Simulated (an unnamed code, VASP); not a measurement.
**Cross-check of ZrTeSe between VASP and the unnamed code**

Aim: how closely do two programs agree when they are given the same cell, functional and k mesh? The cell is taken from a series of runs on this material, whose earlier steps may have relaxed, scaled, displaced or heated it; both programs get it as it stands.

Program: the unnamed code. Level of theory: plane waves, with VASP 6.6.1 beside it; PBE. Results are calculated unless marked as measured.

## 1. Set-up

The cell holds 3 atoms: 1 Zr, 1 Se and 1 Te. Its edges and angles: a = 3.967 Å, b = 3.967 Å, c = 30.000 Å, α = 90.0°, β = 90.0°, γ = 120.0°. Vacuum lies along c.

Coordinates:

```cif
data_structure
_symmetry_space_group_name_H-M 'P 1'
_symmetry_Int_Tables_number 1
_cell_length_a 3.9668
_cell_length_b 3.9668
_cell_length_c 30.0000
_cell_angle_alpha 90.000
_cell_angle_beta 90.000
_cell_angle_gamma 120.000
_cell_volume 408.81
loop_
_atom_site_label
_atom_site_type_symbol
_atom_site_fract_x
_atom_site_fract_y
_atom_site_fract_z
_atom_site_occupancy
Zr1 Zr 0.00000 0.00000 0.33683 1
Se2 Se 0.33333 0.66667 0.38477 1
Te3 Te 0.66667 0.33333 0.27507 1
```

## 2. The unnamed code: zone-centre phonons, PBE

The unnamed code runs on its PAW soft_1 files.

Second derivatives magnify differences that forces hide, and they need a tight electronic threshold.

Input file input.yaml:

```yaml
crystal:
  lattice:
    - [3.9667623092, 0.0, 0.0]
    - [-1.9833811546, 3.4353169306, 0.0]
    - [0.0, 0.0, 30.0]
  atoms:
    - { symbol: Zr, position: [0.0, 0.0, 0.3368261221] }
    - { symbol: Se, position: [0.3333333333, 0.6666666667, 0.3847678992] }
    - { symbol: Te, position: [0.6666666667, 0.3333333333, 0.2750726454] }
  periodic: [true, true, false]
kpoints:
  mp_grid: { grid: [12, 12, 1] }
hamiltonian:
  xc: pbe
  pseudopotentials: { kind: paw, paw: { folder: soft_1 } }
scf:
  occupations: { method: methfessel_paxton, width: 0.2 }
output:
  eigenvalues: true
phonons:
  method: dfpt
```

Command:

```
> dft run input.yaml --threads 4 --pin off --max-ram 16384MiB --backend cpu --events-out ev --progress --plain --runs-dir out
```

Numbers of over 12 decimals in the logs are rounded to 6 here.

Output:

```text
Engine: dft, aarch64-unknown-linux-gnu
Pseudopotentials: kind: paw
Pseudopotential: Zr, paw, valence charge 12, recommended cutoff 420 eV (normal), soft_1/Zr.paw
Pseudopotential: Se, paw, valence charge 16, recommended cutoff 420 eV (normal), soft_1/Se.paw
Pseudopotential: Te, paw, valence charge 16, recommended cutoff 420 eV (normal), soft_1/Te.paw
Functional definition: PBE
  parameter kappa = 0.804
  parameter beta = 0.066725
  exchange = pbe_x(kappa = kappa, mu = beta*pi^2/3)
  correlation = pbe_c(beta = beta)
Crystal: 3 atoms, lattice volume = 408.813 Å³
Basis set: ecut = 420 eV, 8081 PW (Γ), exchange–correlation on 54×54×432 points (8 copies of the dense FFT grid, shifted against one another)
Bands: 27, of which v1, the nominal top of the filled ones, is band 22 counted from 1 (21 counted from 0)
Symmetry: 6 space group operations
k-points: 43 of 144 (irreducible under 2 space group operations, time reversal used)
Non-local potential: Zr, projectors of the file, l = 0: 3, l = 1: 2, l = 2: 2, l = 3: 1
Non-local potential: Se, projectors of the file, l = 0: 2, l = 1: 2, l = 2: 3, l = 3: 1
Non-local potential: Te, projectors of the file, l = 0: 2, l = 1: 2, l = 2: 2, l = 3: 1
PAW form: soft (Blöchl's): semilocal exchange-correlation on the pseudo side does not see the compensation charge
PAW one-centre angular grid: Zr, 590 points (default); XC on 64 Gauss nodes
PAW one-centre angular grid: Se, 590 points (default); XC on 64 Gauss nodes
PAW one-centre angular grid: Te, 590 points (default); XC on 64 Gauss nodes
Initial density: superposition of atomic densities (neutral atoms: chi_scale 0, normalization atom)
Initial wavefunctions: pseudopotential atomic-orbital guess
Functional: x = pbe(κ = 0.804, μ = 0.219515), c = pbe(β = 0.066725)
SCF iter   1: F=—  HF=-16636.712893 eV  |F-HF|=—  |Δ(HF+E_count)|=         —  Δρ=1.50e-2  dr2=1.45e0  ethr=3.10e-3  ⟨swp⟩=12.4  Hψ=7567  notcnv=0
preconditioner: auto → LDOS  [insulator: Δε(μ)=0.422 eV  Ē_g=7.557 eV  σ=0.200 eV  W_gap=0.94  n_scr=46 (ndim 8)  ℏωp=7.3 eV  f_vac=0.754  D(μ)=0.17/eV (n_scr^D=2)  ε∞_Penn≈1.9  β→1.0]
SCF iter   2: F=—  HF=-16636.945631 eV  |F-HF|=—  |Δ(HF+E_count)|=   2.33e-1  S|Δr|=    0.00e0  Δρ=1.60e-2  dr2=2.21e0  ethr=3.10e-3  ⟨swp⟩=4.0  Hψ=3107  notcnv=0  defer=4
SCF iter   3: F=—  HF=-16636.353648 eV  |F-HF|=—  |Δ(HF+E_count)|=   5.92e-1  S|Δr|=    0.00e0  Δρ=2.24e-3  dr2=5.08e-2  ethr=3.10e-3  ⟨swp⟩=4.3  Hψ=3021  notcnv=0  defer=4
SCF iter   4: F=—  HF=-16636.352056 eV  |F-HF|=—  |Δ(HF+E_count)|=   1.59e-3  S|Δr|=    0.00e0  Δρ=1.00e-3  dr2=1.65e-2  ethr=1.15e-4  ⟨swp⟩=3.1  Hψ=2229  notcnv=0  defer=1
SCF iter   5: F=—  HF=-16636.349112 eV  |F-HF|=—  |Δ(HF+E_count)|=   2.94e-3  S|Δr|=    0.00e0  Δρ=2.24e-4  dr2=9.06e-4  ethr=3.76e-5  ⟨swp⟩=2.9  Hψ=1766  notcnv=0  defer=1
SCF iter   6: F=—  HF=-16636.349123 eV  |F-HF|=—  |Δ(HF+E_count)|=   1.01e-5  S|Δr|=    0.00e0  Δρ=1.47e-4  dr2=5.25e-4  ethr=2.06e-6  ⟨swp⟩=3.0  Hψ=1812  notcnv=0  defer=1
SCF iter   7: F=—  HF=-16636.349103 eV  |F-HF|=—  |Δ(HF+E_count)|=   1.96e-5  S|Δr|=    0.00e0  Δρ=5.48e-5  dr2=4.72e-5  ethr=1.19e-6  ⟨swp⟩=1.9  Hψ=1418  notcnv=0  defer=1
SCF iter   8: F=—  HF=-16636.349106 eV  |F-HF|=—  |Δ(HF+E_count)|=   2.66e-6  S|Δr|=    0.00e0  Δρ=1.56e-5  dr2=3.51e-6  ethr=1.07e-7  ⟨swp⟩=2.3  Hψ=1667  notcnv=0  defer=1
SCF iter   9: F=—  HF=-16636.349184 eV  |F-HF|=—  |Δ(HF+E_count)|=   7.80e-5  S|Δr|=    0.00e0  Δρ=2.67e-6  dr2=2.79e-8  ethr=7.97e-9  ⟨swp⟩=3.0  Hψ=1966  notcnv=0  defer=1
SCF iter  10: F=—  HF=-16636.349184 eV  |F-HF|=—  |Δ(HF+E_count)|=   1.03e-7  S|Δr|=    0.00e0  Δρ=8.11e-7  dr2=5.58e-9  ethr=6.35e-11  ⟨swp⟩=4.0  Hψ=2669  notcnv=0  defer=1
SCF iter  11: F=—  HF=-16636.349184 eV  |F-HF|=—  |Δ(HF+E_count)|=   4.07e-9  S|Δr|=    0.00e0  Δρ=1.47e-7  dr2=9.05e-11  ethr=1.27e-11  ⟨swp⟩=2.9  Hψ=2070  notcnv=0  defer=1
SCF iter  12: F=—  HF=-16636.349184 eV  |F-HF|=—  |Δ(HF+E_count)|=   1.24e-9  S|Δr|=    0.00e0  Δρ=5.70e-8  dr2=2.50e-11  ethr=1.00e-12  ⟨swp⟩=14.8  Hψ=8920  notcnv=0
SCF iter  13: F=-16636.349184 eV  HF=-16636.349184 eV  |F-HF|=2.15e-10  |Δ(HF+E_count)|=  3.06e-10  S|Δr|=    0.00e0  Δρ=2.47e-8  dr2=4.69e-12  ethr=1.00e-12  ⟨swp⟩=8.2  Hψ=6101  notcnv=0
SCF 1 converged in 13 iterations: F = -16636.349184 eV  dr2 = 4.69e-12
  greatest PAW one-centre occupation: 1.000 electrons in one spin orbital (limit 2), on the Se atom at site 1 (counted from 0), in its partial waves of l = 2
DFPT response loops at Γ: preconditioner auto → none (partly filled bands, converged f_vac=0.762); β = 0.50; Broyden in place of MSR1
SCF converged after 13 iterations
Stability not checked: this state was not tested for a lower state beside it, because cold or Methfessel-Paxton smearing, or corrected tetrahedra, fill the levels in a way that the test cannot read (fill_not_monotonic; see scf.lower_state_search)
Free energy (F): -16636.349184 eV
Harris-Foulkes:  -16636.349184 eV  (|F-HF|=2.15e-10)
Internal energy: -16636.351073 eV  (E = F + TS)
E sigma→0 (E₀):  -16636.349656 eV
Entropy (-TS):   0.001889 eV (0.630 meV/atom)
Fermi energy:    -4.897461 eV
Step filling:    the computed levels leave a gap of 0.0698 eV = 0.3 smearing widths at the electron count; against every level under it full and every level over it empty, smearing changes F+E_penalty+E_count by +0.262 meV and its σ→0 estimate by -0.211 meV
--- Per-component energies (eV) ---
  E_band       = -1400.417349
  E_kinetic    = 596.441919
  E_local      = -79439.810401  (includes V_loc(G=0)·N_el)
  E_nonlocal   = -214.661739
  E_hartree    = 39355.896169
  E_xc         = -361.597225
  E_vxc        = -374.114992  (∫ρ·V_xc dr)
  E_paw        = -9765.932993  (= ΣΔE_a)
  E_vpaw       = -680.064321  (= ΣTr[D̂ρ^β])
  E_aug_tail   = -0.000317  (compensation charges beyond the density's cutoff)
  E_ewald      = 33193.313514
  E_smearing   = 0.001889  (= −TS)
  E_closure    = -0.000000  (closes the sum)
  Σ components = -16636.349184   (vs F -16636.349184, Δ=0.00e0)
--- Band table (eV; the first three rows and the last of 43) ---
  k-point 0: bands = [... 18 lower, -7.8922, -6.4123, -4.8981, -4.8981, -4.3966, -4.3966, -3.7441, -1.2845, ... 1 higher]
  k-point 1: bands = [... 18 lower, -7.8686, -6.2713, -5.5405, -5.2271, -4.2812, -4.0532, -3.5504, -1.6142, ... 1 higher]
  k-point 2: bands = [... 18 lower, -7.8136, -6.6020, -6.0069, -5.6368, -4.3693, -3.6228, -3.2928, -2.0411, ... 1 higher]
  k-point 42: bands = [... 18 lower, -8.0562, -7.5517, -7.2409, -6.6581, -3.9584, -3.4105, -3.0298, -1.9387, ... 1 higher]
--- Phonons (Γ-DFPT): 6 representative perturbations + reference, on 43 of 144 k-points (Σ response iterations 28) ---
  k mesh reduced under 2 symmetry operations, with k and −k counted as one. Each operation leaves every solved perturbation unchanged. A smaller set is not used because it would not reduce the number of displacements times k-points to solve
  ASR residual: 7.234e-5 → 0.000e0 eV/Å²; symmetrization residual: 8.904e-5 eV/Å²
  ASR residual per site (eV/Å²): 7.23e-5 4.67e-5 5.19e-5
  Γ frequencies (cm⁻¹): 0.00 0.00 0.00 88.27 88.27 136.10 136.10 150.30 225.76
  non-analytic LO–TO correction: not included (Born effective charges unavailable; polar crystals: no LO–TO splitting at Γ)
```

Run time: 1.9 min. Hardware: 4 threads of Arm Neoverse V2, shared host; peak memory 2 GiB.

(Part 1 of 2 ends here.)

[Lines on the potential files, build, host, timing and source positions are cut from VASP's logs without a mark.]

[Logs are printed without paths, hosts, clocks, repeated set-up lines and the standing remarks that a program may print on its own settings, such as how far it seeks lower states.]

[Hosts, paths, dates, database ids (printed as entryN), source tags and the programs' standing remarks are cut or masked in the printed files.]

[VASP runs that did not converge can be left out without a line of their own.]
